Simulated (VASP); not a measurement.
All values below come from PBEsol GGA, VASP's PBE PAW potentials (set 64) (plane waves; VASP).

VASP ran on this input.

### KPOINTS
```
K-points
0
gamma
 2 2 1
```

File POSCAR:
```
W2C
1.0
  3.1256760000   0.0000000000   0.0000000000
 -1.5628380000   2.7069150000   0.0000000000
  0.0000000000   0.0000000000  16.5413520000
C W
1 2
Cart
  0.0000000000   0.0000000000   8.2706760000
 -0.0000015628   1.8046109023   9.5413495779
  1.5628395628   0.9023040977   7.0000024221
```

**INCAR**
```
# general
SYSTEM   =  W2C
PREC     =  Accurate
ENCUT    =  320
LREAL    =  .False.   # projection in real space or not
LASPH    =  .True.   # aspherical one-centre terms

# electronic loop
EDIFF    =  1E-6
NELM     =  100   # most electronic steps
ALGO     =  Normal
LMAXMIX  =  6

# smearing
ISMEAR   =  0
SIGMA    =  0.2   # width (eV)

# functional
GGA      =  PS   # PBEsol

# ions
ISIF     =  2   # forces and stress, cell fixed

# output
LWAVE    =  .False.
LCHARG   =  .False.
```

POTCAR, in this order: C W_sv (PBE.64 set). Program: vasp_std.

At this cut-off the stress carries a Pulay error, which pulls relaxed volumes low. The cell holds a wide vacuum, so values per volume refer to the whole cell. The 2×2×1 mesh is far too coarse for this small cell, so the energy is this input's result and not a converged value. Gaps are read on the run's mesh, which can miss a band edge. Unless said otherwise, spin-orbit coupling is left out, though it shifts the bands of the heavy elements here.

Estimate the energy per atom (σ→0), band gap (on the k-mesh).

```yaml
energy per atom (σ→0): -10.363 eV/atom
band gap (on the k-mesh): none (metal, semimetal or under 0.01 eV)
```

File OSZICAR:
```
...
DAV:  12    -0.311055701776E+02   -0.34064E-04   -0.13100E-04   128   0.592E-02    0.860E-03
DAV:  13    -0.311055887078E+02   -0.18530E-04   -0.64692E-06    72   0.197E-02    0.493E-03
DAV:  14    -0.311055961904E+02   -0.74826E-05   -0.87821E-06    80   0.156E-02    0.293E-03
DAV:  15    -0.311056089973E+02   -0.12807E-04   -0.49551E-06    72   0.984E-03    0.110E-03
DAV:  16    -0.311056125523E+02   -0.35550E-05   -0.79099E-07    56   0.333E-03    0.942E-04
DAV:  17    -0.311056153349E+02   -0.27826E-05   -0.83722E-07    52   0.305E-03    0.614E-04
DAV:  18    -0.311056156580E+02   -0.32314E-06   -0.42758E-08    40   0.119E-03
   1 F= -.31105616E+02 E0= -.31089519E+02  d E =-.321936E-01
```

The cell is a hypothetical W2C sheet with vacuum, built from a generated structure and not relaxed: its stress shows that it is strongly stretched in the plane.
